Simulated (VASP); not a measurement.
# ThSi2 (P6/mmm) in VASP: further runs

One crystal, ThSi2, is run at these levels: PBE; tasks: single point, relaxation of shape and atoms at fixed volume.

Program: VASP 6.6.1. These are calculated values, not measurements. Logs are shortened: lines on timing, memory, paths and dates and some standing lists are left out, and cuts for length are marked.

### Step 1. Starting point

Symmetry: P6/mmm, No. 191, hexagonal system. Conventional cell: a = 4.143 Å, b = 4.143 Å, c = 4.486 Å, α = 90.00°, β = 90.00°, γ = 120.00°. Around Th (site symmetry 6/mmm) lie 12 Si at 3.28 Å. Si (site symmetry -6m2) has 3 Si at 2.39 Å as nearest neighbours.

The cell comes from a database or a generator and needn't be the stable form of this composition.

### Step 2. Single point, PBE

INCAR reads:

```
PREC = Accurate ; ENCUT = 520
EDIFF = 1E-7 ; ISMEAR = 0
SIGMA = 0.05 ; LREAL = F
LASPH = T ; NELM = 100
ALGO = Normal ; ISIF = 2
LWAVE = F ; LCHARG = F
GGA = PE ; NBANDS = 17
```

KPOINTS reads:

```
Automatic mesh
0
Gamma
  6 6 4
```

POSCAR reads:

```
ThSi2
1.0
    4.1431590765      0.0000000000      0.0000000000
   -2.0715795382      3.5880810121      0.0000000000
    0.0000000000      0.0000000000      4.4860554699
Th Si
1 2
Direct
    0.0000000000      0.0000000000      0.0000000000
    0.3333333333      0.6666666667      0.5000000000
    0.6666666667      0.3333333333      0.5000000000
```

Potentials or basis: VASP PAW PBE potentials, release 64 (Th, Si).

Launch:

```console
cat potpaw_PBE.64/Th/POTCAR potpaw_PBE.64/Si/POTCAR > POTCAR
mpirun -np 1 vasp_std > vasp.out
```

OUTCAR:

```text
PREC = Accurate
   ENCUT = 520
   EDIFF = 1E-7
   ISMEAR = 0
   LREAL = F
   LASPH = T
   NELM = 100
   ISIF = 2
   GGA = PE

 ion  position               nearest neighbor table
   1  0.000  0.000  0.000-   2 3.28   3 3.28   2 3.28   3 3.28   2 3.28   2 3.28   3 3.28   3 3.28
                             3 3.28   3 3.28   2 3.28   2 3.28
   2  0.333  0.667  0.500-   3 2.39   3 2.39   3 2.39   1 3.28   1 3.28   1 3.28   1 3.28   1 3.28
                             1 3.28
   3  0.667  0.333  0.500-   2 2.39   2 2.39   2 2.39   1 3.28   1 3.28   1 3.28   1 3.28   1 3.28
                             1 3.28

  LATTYP: Found a hexagonal cell.
 ALAT       =     4.1431590765
 C/A-ratio  =     1.0827620632

  Lattice vectors:

 A1 = (   4.1431590765,   0.0000000000,   0.0000000000)
 A2 = (  -2.0715795382,   3.5880810121,   0.0000000000)
 A3 = (   0.0000000000,   0.0000000000,   4.4860554699)

Analysis of symmetry for initial positions (statically):
=====================================================================
 Subroutine PRICEL returns:
 Original cell was already a primitive cell.

 Routine SETGRP: Setting up the symmetry group for a
 hexagonal supercell.

 Subroutine GETGRP returns: Found 24 space group operations
 (whereof 24 operations were pure point group operations)
 out of a pool of 24 trial point group operations.

The static configuration has the point symmetry D_6h.

Analysis of symmetry for dynamics (positions and initial velocities):
=====================================================================
 Subroutine PRICEL returns:
 Original cell was already a primitive cell.

 Routine SETGRP: Setting up the symmetry group for a
 hexagonal supercell.

 Subroutine GETGRP returns: Found 24 space group operations
 (whereof 24 operations were pure point group operations)
 out of a pool of 24 trial point group operations.

The dynamic configuration has the point symmetry D_6h.

 Subroutine INISYM returns: Found 24 space group operations
 (whereof 24 operations are pure point group operations),
 and found     1 'primitive' translations

----------------------------------------------------------------------------------------

                                     Primitive cell

  volume of cell :      66.6897

[... 85 lines left out ...]
   NELM   =    100;   NELMIN=  2; NELMDL= -5     # of ELM steps
   EDIFF  = 0.1E-06   stopping-criterion for ELM
   LREAL  =      F    real-space projection
   EDIFFG = 0.1E-05   stopping-criterion for IOM
   NSW    =      0    number of steps for IOM
   IBRION =     -1    ionic relax: 0-MD 1-quasi-New 2-CG
   NFREE  =      0    steps in history (QN), initial steepest desc. (CG)
   ISIF   =      2    stress and relaxation
   ISYM   =      2    0-nonsym 1-usesym 2-fastsym
   POTIM  = 0.5000    time-step for ionic-motion
   TEBEG  =    0.0;   TEEND  =   0.0 temperature during run
   PSTRESS=    0.0 pullay stress
   NELECT =      20.0000    total number of electrons
   NUPDOWN=      -1.0000    fix difference up-down
   EMIN   =  10.00;   EMAX   =-10.00  energy-range for DOS
   EFERMI =   0.00;   METHOD = LEGACY
   ISMEAR =     0;   SIGMA  =   0.05  broadening in eV -4-tet -1-fermi 0-gaus
   EFERMI_NEDOS =   21; number of points for ismear=-14 and -15
   IALGO  =     38    algorithm
   IMIX   =      4    mixing-type and parameters
     AMIX     =   0.40;   BMIX     =  1.00
     AMIX_MAG =   1.60;   BMIX_MAG =  1.00
  volume/ion in A,a.u.               =      22.23       150.01
  Fermi-wavevector in a.u.,A,eV,Ry     =   1.095802  2.070765 16.337625  1.200782
  Thomas-Fermi vector in A             =   2.232132
   LORBIT       =      0    0 simple, 1 ext, 2 COOP (PROOUT), +10 PAW based schemes
   GGA     = PE    functional components
   LHFCALC =     F    Hartree Fock is set to
   AEXX    =    0.0000 exact exchange contribution
   IVDW    =     0    specifies the selected vdW correction
   LEPSILON=     F    determine dielectric tensor
   LRPA    =     F    only Hartree local field effects (RPA)
 non-spin polarized calculation
 Gauss-broadening in eV      SIGMA  =   0.05
  energy-cutoff  :      520.00
  volume of cell :       66.69
 maximum number of plane-waves:      1835
 NGX is ok and might be reduce to    32
   NGX = 15   NGY = 15   NGZ = 17

 number of electron      19.9999999 magnetization

 Free energy of the ion-electron system (eV)
  ---------------------------------------------------
  ext. energy  EPLUGINS =         0.00000000
  ---------------------------------------------------
  free energy    TOTEN  =       -19.92056698 eV

  energy without entropy =      -19.91597391  energy(sigma->0) =      -19.91827045

 E-fermi :   8.1095     XC(G=0): -10.5870

 val. band max:        7.8886981028   @ k =   0.3333   0.0000   0.0000
 cond. band min:       8.1131343809   @ k =   0.1667  -0.0000   0.2500
 fundamental gap:      0.2244362781
 Fermi energy:         8.1094694915

 k-point     1 :       0.0000    0.0000    0.0000
  band No.  band energies     occupation
      1     -31.8568      2.00000
      2      -9.8028      2.00000
      3      -9.5431      2.00000
      4      -9.5431      2.00000
      5      -3.6045      2.00000
      6       4.8602      2.00000
[... 397 lines left out ...]
      4      -9.9063      2.00000
      5      -0.8328      2.00000
      6      -0.8328      2.00000
[... 9 lines left out ...]
     16      10.3378      0.00000
     17      10.6142      0.00000

------------------------ aborting loop because EDIFF is reached ----------------------------------------

  FORCE on cell =-STRESS in cart. coord.  units (eV):
  Direction    XX          YY          ZZ          XY          YZ          ZX
  --------------------------------------------------------------------------------------
  -------------------------------------------------------------------------------------
  Total       -2.4381194     -2.4381194     -5.0223714     -0.0000000     -0.0000000      0.0000000
  in kB      -58.5742932    -58.5742932   -120.6593328     -0.0000000     -0.0000000      0.0000000
  external PRESSURE =     -79.2693064 kB  Pullay stress =       0.0000000 kB

 VOLUME and BASIS-vectors are now :
 -----------------------------------------------------------------------------
  energy-cutoff  :      520.00
  volume of cell :       66.69
      direct lattice vectors                 reciprocal lattice vectors
     4.143159076  0.000000000  0.000000000     0.241361720  0.139350254  0.000000000
    -2.071579538  3.588081012  0.000000000     0.000000000  0.278700508  0.000000000
     0.000000000  0.000000000  4.486055470     0.000000000  0.000000000  0.222912982

 POSITION                                       TOTAL-FORCE (eV/Angst)
 -----------------------------------------------------------------------------------
      0.00000      0.00000      0.00000        -0.000000      0.000000     -0.000000
     -0.00000      2.39205      2.24303         0.000000      0.000000      0.000000
      2.07158      1.19603      2.24303        -0.000000     -0.000000     -0.000000
 -----------------------------------------------------------------------------------
    total drift:                                0.000000     -0.000000      0.000000

  FREE ENERGIE OF THE ION-ELECTRON SYSTEM (eV)
  ---------------------------------------------------
  free  energy   TOTEN  =       -19.9205669788 eV

  energy  without entropy=      -19.9159739139  energy(sigma->0) =      -19.91827045
```

OSZICAR:

```text
N       E                     dE             d eps       ncg     rms          rms(c)
DAV:   1     0.131857728561E+03    0.13186E+03   -0.83856E+03   714   0.107E+03
DAV:   2    -0.464289707759E+01   -0.13650E+03   -0.13291E+03   818   0.214E+02
DAV:   3    -0.208695455421E+02   -0.16227E+02   -0.15855E+02  1069   0.701E+01
DAV:   4    -0.214720164661E+02   -0.60247E+00   -0.60186E+00  1258   0.152E+01
DAV:   5    -0.214763398592E+02   -0.43234E-02   -0.43227E-02  1028   0.115E+00    0.233E+01
DAV:   6    -0.199854244065E+02    0.14909E+01   -0.54284E+00   995   0.998E+00    0.180E+01
DAV:   7    -0.199474519137E+02    0.37972E-01   -0.13749E+00  1225   0.644E+00    0.987E+00
DAV:   8    -0.199564487756E+02   -0.89969E-02   -0.69158E-01  1054   0.359E+00    0.197E+00
DAV:   9    -0.199230992250E+02    0.33350E-01   -0.33462E-01   960   0.240E+00    0.768E-01
DAV:  10    -0.199206041230E+02    0.24951E-02   -0.16942E-02   999   0.779E-01    0.449E-01
DAV:  11    -0.199205747222E+02    0.29401E-04   -0.70287E-04  1046   0.154E-01    0.189E-01
DAV:  12    -0.199205661558E+02    0.85665E-05   -0.58528E-05  1130   0.419E-02    0.184E-01
DAV:  13    -0.199205668927E+02   -0.73694E-06   -0.86206E-06  1160   0.176E-02    0.631E-02
DAV:  14    -0.199205669788E+02   -0.86053E-07   -0.67296E-07  1162   0.449E-03
   1 F= -.19920567E+02 E0= -.19918270E+02  d E =-.459306E-02
```

Wall time 13 s (1 thread of Intel Xeon 6975P-C (Granite Rapids), shared host); peak memory 0.2 GiB.

Results:

```
Free energy            : -19.9206 eV
Pressure               : -7.9 GPa
Band gap on the k mesh : none (metal or under the smearing width)
```

Stress tensor (GPa, compression positive):
```
 -5.86   0.00   0.00
  0.00  -5.86   0.00
  0.00   0.00 -12.07
```

Caveat: spin-orbit coupling is left out, which moves the levels of the heavy elements.

### Step 3. Single point, PBE

This run uses another cell than the first one, of 20.37 Å³/atom, 0.916 times its volume.

INCAR reads:

```
SYSTEM = ThSi2
ALGO = Normal ; EDIFF = 1E-6
ENCUT = 520 ; GGA = PE
ISIF = 2 ; ISMEAR = 0
LASPH = .True. ; LCHARG = .True.
LELF = .True. ; LREAL = .False.
LVHAR = .True. ; LWAVE = .False.
NBANDS = 17 ; NELM = 100
PREC = Accurate ; SIGMA = 0.05
```

KPOINTS reads:

```
k-points
0
Gamma
  6 6 6
  0 0 0
```

POSCAR reads:

```
ThSi2
1.0
    4.1180808464      0.0000000000      0.0000000000
   -2.0590404232      3.5663626278      0.0000000000
    0.0000000000      0.0000000000      4.1613798514
Th Si
1 2
Direct
    0.0000000000      0.0000000000      0.0000000000
    0.3333333333      0.6666666667      0.5000000000
    0.6666666667      0.3333333333      0.5000000000
```

Potentials or basis: VASP PAW PBE potentials, release 64 (Th, Si).

Launch:

```console
cat potpaw_PBE.64/Th/POTCAR potpaw_PBE.64/Si/POTCAR > POTCAR
mpirun -np 1 vasp_std > vasp.out
```

It took 13 s on 1 thread of Intel Xeon 6975P-C (Granite Rapids), shared host; peak memory 0.2 GiB.

The run converged. Its results:

| Property | Result |
| --- | --- |
| Free energy | -20.1209 eV |
| Pressure | 0.5 GPa |
| Band gap on the k mesh | none (metal or under the smearing width) |

Stress tensor (GPa, compression positive):
```
0.50 0.00 0.00
0.00 0.50 0.00
0.00 0.00 0.59
```

Levels at points of the mesh, in eV from the Fermi level:
```tsv
k point	band 6	band 7	band 8	band 9	band 10	band 11	band 12	band 13	band 14	band 15
(0.00, 0.00, 0.00)	-3.47	-3.47	-2.08	-2.04	-1.90	0.37	0.37	1.81	1.81	2.81
(0.50, 0.00, 0.00)	-8.57	-3.55	-3.05	-2.93	-0.29	1.32	1.39	1.89	2.37	2.60
(0.00, 0.00, 0.50)	-5.83	-2.83	-2.83	-1.32	-1.32	-0.47	0.22	0.22	0.26	1.50
(0.50, 0.00, 0.50)	-7.20	-4.62	-3.65	-1.77	-0.18	1.90	2.19	2.31	2.41	2.65
```

Caveat: spin-orbit coupling is left out, which moves the levels of the heavy elements.

### Step 4. Relaxation of shape and atoms at fixed volume, PBE

This run uses another cell than the first one, of 20.37 Å³/atom, 0.916 times its volume.

INCAR reads:

```
SYSTEM = ThSi2
PREC = Accurate
ENCUT = 600
EDIFF = 1E-7
ISMEAR = 0
SIGMA = 0.05
LREAL = .FALSE.
LASPH = .TRUE.
NELM = 100
ALGO = Normal
ISIF = 4
LWAVE = .FALSE.
LCHARG = .FALSE.
GGA = PE
IBRION = 2
NSW = 60
EDIFFG = -0.01
```

KPOINTS reads:

```
regular mesh
0
G
  6 6 6
  0 0 0
```

POSCAR reads:

```
ThSi2
1.0
    4.1258662728      0.0000000000      0.0000000000
   -2.0629331364      3.5731050048      0.0000000000
    0.0000000000      0.0000000000      4.1456897893
Th Si
1 2
Direct
    0.0000000000      0.0000000000      0.0000000000
    0.3333333333      0.6666666667      0.5000000000
    0.6666666667      0.3333333333      0.5000000000
```

Launch:

```console
cat potpaw_PBE.64/Th/POTCAR potpaw_PBE.64/Si/POTCAR > POTCAR
mpirun -np 1 vasp_std > vasp.out
```

Run time: 33 s. Hardware: 1 thread of Intel Xeon 6975P-C (Granite Rapids), shared host; peak memory 0.23 GiB.

The run converged. Its results:

```yaml
Free_energy: -20.1211 eV
Energy_gained_by_relaxing: 0.2 meV/atom
Ionic_steps: 3
Pressure_after_relaxing: 0.5 GPa
Band_gap_on_the_k_mesh: none (metal or under the smearing width)
```

Step by step:
```csv
step,energy change (eV),largest force (eV/Å),pressure (GPa),volume (Å³)
1,0.0000,0.0000,0.55,61.12
2,-0.0005,0.0000,0.51,61.12
3,-0.0006,0.0000,0.49,61.12
```

Final structure:
```
Th Si
1.0
     4.11714    0.00000    0.00000
    -2.05857    3.56555    0.00000
     0.00000    0.00000    4.16328
Th Si
1 2
Direct
  0.00000 0.00000 0.00000
  0.33333 0.66667 0.50000
  0.66667 0.33333 0.50000
```

Levels at points of the mesh, in eV from the Fermi level:
```tsv
k point	band 8	band 9	band 10	band 11	band 12	band 13
(0.00, 0.00, 0.00)	-2.08	-2.05	-1.90	0.37	0.37	1.81
(0.50, 0.00, 0.00)	-3.06	-2.93	-0.29	1.33	1.39	1.90
(0.00, 0.00, 0.50)	-2.83	-1.32	-1.32	-0.47	0.22	0.22
(0.50, 0.00, 0.50)	-3.65	-1.77	-0.18	1.90	2.19	2.31
```

Caveat: spin-orbit coupling is left out, which moves the levels of the heavy elements.

### Step 5. Summary

```tsv
task	cell	k mesh	cutoff (eV)	gap on the mesh (eV)	pressure (GPa)
single point	P6/mmm, 22.23 Å³/atom	6 × 6 × 4	520	none	-7.9
single point	P6/mmm, 20.37 Å³/atom	6 × 6 × 6	520	none	0.5
relaxation of shape and atoms at fixed volume	relaxed at fixed volume	6 × 6 × 6	600	none	0.5
```

Alike in all rows: level PBE; potentials or basis VASP PAW PBE potentials, release 64 (Th, Si); no spin polarisation; smearing gaussian 0.05 eV.

Caveats: spin-orbit coupling is left out, which moves the levels of the heavy elements.

Absolute energies hang on the potentials; compare differences alone.
